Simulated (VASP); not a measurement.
# ZrHg (P-6m2) in VASP: relaxation of cell and atoms with PBE

Aim: the relaxation of cell and atoms of ZrHg with PBE.

Program: VASP 6.6.1. These are calculated values, not measurements. Logs are shortened: lines on timing, memory, paths and dates and some standing lists are left out, and cuts for length are marked.

### 1 The cell of the first run

It takes space group P-6m2 (No. 187, hexagonal). Conventional cell: a = 3.440 Å, b = 3.440 Å, c = 5.049 Å, α = 90.00°, β = 90.00°, γ = 120.00°. Within 4.2 Å of Zr (site symmetry -6m2) lie 6 Hg at 3.21 Å and 6 Zr at 3.44 Å. Within 4.2 Å of Hg (site symmetry -6m2) lie 6 Zr at 3.21 Å and 6 Hg at 3.44 Å.

The cell was generated, and may not be a known phase.

### 2 Relaxation of cell and atoms, PBE

Input file INCAR:

```
SYSTEM = ZrHg
  PREC = Accurate
  ENCUT = 500
  EDIFF = 1E-7
  ISMEAR = 0
  SIGMA = 0.1
  LREAL = .FALSE.
  LASPH = .TRUE.
  NELM = 120
  ALGO = Normal
  ISIF = 3
  LWAVE = .FALSE.
  LCHARG = .FALSE.
  GGA = PE
  IBRION = 2
  NSW = 90
  EDIFFG = -0.04
  GGA_COMPAT = .FALSE.
  NELMIN = 4
```

Input file KPOINTS:

```
Automatic mesh
0
G
  6 6 4
  0 0 0
```

Input file POSCAR:

```
ZrHg
1.0
    3.4397050200      0.0000000000      0.0000000000
   -1.7198525100      2.9788719300      0.0000000000
    0.0000000000      0.0000000000      5.0492356700
Zr Hg
1 1
Direct
    0.3333333300      0.6666666700      0.5000000000
    0.0000000000      0.0000000000      0.0000000000
```

Potentials or basis: VASP PAW PBE potentials, release 64 (Zr_sv, Hg).

Command:

```bash
$ cat potpaw_PBE.64/Zr_sv/POTCAR potpaw_PBE.64/Hg/POTCAR > POTCAR
$ mpirun -np 1 vasp_std > vasp.out
```

OUTCAR:

```text
SYSTEM = ZrHg
   PREC = Accurate
   ENCUT = 500
   EDIFF = 1E-7
   ISMEAR = 0
   LREAL = .FALSE.
   LASPH = .TRUE.
   NELM = 120
   ISIF = 3
   GGA = PE
   IBRION = 2
   NSW = 90
   EDIFFG = -0.04
   NELMIN = 4

 ion  position               nearest neighbor table
   1  0.333  0.667  0.500-   2 3.21   2 3.21   2 3.21   2 3.21   2 3.21   2 3.21
   2  0.000  0.000  0.000-   1 3.21   1 3.21   1 3.21   1 3.21   1 3.21   1 3.21

  LATTYP: Found a hexagonal cell.
 ALAT       =     3.4397050200
 C/A-ratio  =     1.4679269416

  Lattice vectors:

 A1 = (   3.4397050200,   0.0000000000,   0.0000000000)
 A2 = (  -1.7198525100,   2.9788719300,   0.0000000000)
 A3 = (   0.0000000000,   0.0000000000,   5.0492356700)

Analysis of symmetry for initial positions (statically):
=====================================================================
 Subroutine PRICEL returns:
 Original cell was already a primitive cell.

 Routine SETGRP: Setting up the symmetry group for a
 hexagonal supercell.

 Subroutine GETGRP returns: Found 12 space group operations
 (whereof 12 operations were pure point group operations)
 out of a pool of 24 trial point group operations.

The static configuration has the point symmetry D_3h.

Analysis of symmetry for dynamics (positions and initial velocities):
=====================================================================
 Subroutine PRICEL returns:
 Original cell was already a primitive cell.

 Routine SETGRP: Setting up the symmetry group for a
 hexagonal supercell.

 Subroutine GETGRP returns: Found 12 space group operations
 (whereof 12 operations were pure point group operations)
 out of a pool of 24 trial point group operations.

The dynamic configuration has the point symmetry D_3h.

 Subroutine INISYM returns: Found 12 space group operations
 (whereof 12 operations are pure point group operations),
 and found     1 'primitive' translations

----------------------------------------------------------------------------------------

                                     Primitive cell

  volume of cell :      51.7367

  direct lattice vectors                    reciprocal lattice vectors
     3.439705020  0.000000000  0.000000000     0.290722604  0.167848774  0.000000000
    -1.719852510  2.978871930  0.000000000     0.000000000  0.335697547  0.000000000
     0.000000000  0.000000000  5.049235670     0.000000000  0.000000000  0.198049777

[... 67 lines left out ...]
   NGX,Y,Z   is equivalent  to a cutoff of  13.53, 13.53, 13.17 a.u.
   NGXF,Y,Z  is equivalent  to a cutoff of  27.07, 27.07, 26.34 a.u.
 SYSTEM =  ZrHg
   PREC   = accura    normal or accurate (medium, high low for compatibility)
   ISTART =      0    job   : 0-new  1-cont  2-samecut
   ICHARG =      2    charge: 1-file 2-atom 10-const
   ISPIN  =      1    spin polarized calculation?
   LNONCOLLINEAR =      F non collinear calculations
   LSORBIT =      F    spin-orbit coupling
   LASPH  =      T    aspherical Exc in radial PAW
   ENCUT  =  500.0 eV  36.75 Ry    6.06 a.u.   6.27  6.27  9.21*2*pi/ulx,y,z
   NELM   =    120;   NELMIN=  4; NELMDL= -5     # of ELM steps
   EDIFF  = 0.1E-06   stopping-criterion for ELM
   LREAL  =      F    real-space projection
   EDIFFG = -.4E-01   stopping-criterion for IOM
   NSW    =     90    number of steps for IOM
   IBRION =      2    ionic relax: 0-MD 1-quasi-New 2-CG
   NFREE  =      1    steps in history (QN), initial steepest desc. (CG)
   ISIF   =      3    stress and relaxation
   ISYM   =      2    0-nonsym 1-usesym 2-fastsym
   POTIM  = 0.5000    time-step for ionic-motion
   TEBEG  =    0.0;   TEEND  =   0.0 temperature during run
   PSTRESS=    0.0 pullay stress
   NELECT =      24.0000    total number of electrons
   NUPDOWN=      -1.0000    fix difference up-down
   EMIN   =  10.00;   EMAX   =-10.00  energy-range for DOS
   EFERMI =   0.00;   METHOD = LEGACY
   ISMEAR =     0;   SIGMA  =   0.10  broadening in eV -4-tet -1-fermi 0-gaus
   EFERMI_NEDOS =   21; number of points for ismear=-14 and -15
   IALGO  =     38    algorithm
   IMIX   =      4    mixing-type and parameters
     AMIX     =   0.40;   BMIX     =  1.00
     AMIX_MAG =   1.60;   BMIX_MAG =  1.00
  volume/ion in A,a.u.               =      25.87       174.57
  Fermi-wavevector in a.u.,A,eV,Ry     =   1.267299  2.394847 21.851585  1.606046
  Thomas-Fermi vector in A             =   2.400454
   LORBIT       =      0    0 simple, 1 ext, 2 COOP (PROOUT), +10 PAW based schemes
   GGA     = PE    functional components
   LHFCALC =     F    Hartree Fock is set to
   AEXX    =    0.0000 exact exchange contribution
   IVDW    =     0    specifies the selected vdW correction
   LEPSILON=     F    determine dielectric tensor
   LRPA    =     F    only Hartree local field effects (RPA)
 conjugate gradient relaxation of ions
 non-spin polarized calculation
 Gauss-broadening in eV      SIGMA  =   0.10
  energy-cutoff  :      500.00
  volume of cell :       51.74
 maximum number of plane-waves:      1328
 NGX is ok and might be reduce to    28
   NGX = 13   NGY = 13   NGZ = 19

--------------------------------------- Ionic step        1  -------------------------------------------

 number of electron      24.0000000 magnetization

 Free energy of the ion-electron system (eV)
  ---------------------------------------------------
  ext. energy  EPLUGINS =         0.00000000
  ---------------------------------------------------
  free energy    TOTEN  =        -8.49076162 eV

  energy without entropy =       -8.46965654  energy(sigma->0) =       -8.48020908

------------------------ aborting loop because EDIFF is reached ----------------------------------------

  FORCE on cell =-STRESS in cart. coord.  units (eV):
  Direction    XX          YY          ZZ          XY          YZ          ZX
  --------------------------------------------------------------------------------------
  -------------------------------------------------------------------------------------
  Total       -2.9412563     -2.9412563     -2.7993667      0.0000000      0.0000000     -0.0000000
  in kB      -91.0845630    -91.0845631    -86.6905375      0.0000000      0.0000000     -0.0000000
  external PRESSURE =     -89.6198879 kB  Pullay stress =       0.0000000 kB
[... 239 lines left out ...]
--------------------------------------- Ionic step        8  -------------------------------------------

 number of electron      24.0000000 magnetization

 Free energy of the ion-electron system (eV)
  ---------------------------------------------------
  ext. energy  EPLUGINS =         0.00000000
  ---------------------------------------------------
  free energy    TOTEN  =        -8.75493354 eV

  energy without entropy =       -8.74584193  energy(sigma->0) =       -8.75038773

 E-fermi :   6.4744     XC(G=0): -11.3108

 val. band max:        6.4137528478   @ k =   0.1667   0.0000   0.5000
 cond. band min:       6.5219852438   @ k =   0.3333   0.3333   0.0000
 fundamental gap:      0.1082323961
 Fermi energy:         6.4743885372

 k-point     1 :       0.0000    0.0000    0.0000
  band No.  band energies     occupation
      1     -42.3055      2.00000
      2     -20.4638      2.00000
      3     -19.8366      2.00000
      4     -19.8366      2.00000
      5      -2.2848      2.00000
      6      -1.1054      2.00000
[... 417 lines left out ...]
  FREE ENERGIE OF THE ION-ELECTRON SYSTEM (eV)
  ---------------------------------------------------
  free  energy   TOTEN  =        -8.7549335362 eV

  energy  without entropy=       -8.7458419315  energy(sigma->0) =       -8.75038773

 reached required accuracy - stopping structural energy minimisation
```

It used 200 s of CPU time on 1 thread of Intel Xeon 8481C, with other jobs on the host.

What came out:

| Item | Value |
| --- | --- |
| Free energy | -8.7549 eV |
| Relaxed volume | 22.08 Å³/atom |
| Relaxed cell | a = 3.148 Å, b = 3.148 Å, c = 5.143 Å, α = 90.00°, β = 90.00°, γ = 120.00° |
| Space group after relaxing (to 0.1 Å) | P-6m2 (No. 187) |
| Energy gained by relaxing | 132.1 meV/atom |
| Ionic steps | 8 |
| Pressure after relaxing | 0.0 GPa |
| Band gap on the k mesh | zero (bands 12 and 13 overlap by 0.89 eV) |

Stress tensor (GPa, compression positive):
```
-0.05  0.00  0.00
 0.00 -0.05  0.00
 0.00  0.00  0.04
```

Step by step:
```csv
step,energy change (eV),largest force (eV/Å),pressure (GPa),volume (Å³)
1,0.0000,0.0000,-8.96,51.74
2,-0.1357,0.0000,8.25,41.64
3,-0.2153,0.0000,-0.01,45.03
4,-0.2363,0.0000,-0.06,44.72
5,-0.2630,0.0000,0.89,43.70
6,-0.2632,0.0000,0.79,43.76
7,-0.2621,0.0000,-1.12,44.73
8,-0.2642,0.0000,-0.02,44.15
```

Final structure:
```cif
data_structure
_symmetry_space_group_name_H-M 'P 1'
_symmetry_Int_Tables_number 1
_cell_length_a 3.1484
_cell_length_b 3.1484
_cell_length_c 5.1435
_cell_angle_alpha 90.000
_cell_angle_beta 90.000
_cell_angle_gamma 120.000
_cell_volume 44.15
loop_
_atom_site_label
_atom_site_type_symbol
_atom_site_fract_x
_atom_site_fract_y
_atom_site_fract_z
_atom_site_occupancy
Zr1 Zr 0.33333 0.66667 0.50000 1
Hg1 Hg 0.00000 0.00000 0.00000 1
```

Levels at points of the mesh, in eV from the Fermi level:
```tsv
k point	band 9	band 10	band 11	band 12	band 13	band 14	band 15	band 16
(0.00, 0.00, 0.00)	-6.64	-6.64	-2.12	-0.62	1.30	1.30	3.68	3.68
(0.50, 0.00, 0.00)	-6.05	-2.86	-1.79	-1.35	-0.82	3.05	5.43	5.54
(0.00, 0.00, 0.50)	-6.64	-6.64	-4.56	-0.60	1.43	1.43	3.63	3.63
(0.50, 0.00, 0.50)	-6.05	-2.86	-2.02	-1.06	1.14	2.29	2.74	3.57
```

Caveat: spin-orbit coupling is left out, which moves the levels of the heavy elements.

The gap in the log of VASP goes by the Fermi energy; the results here count the filled bands.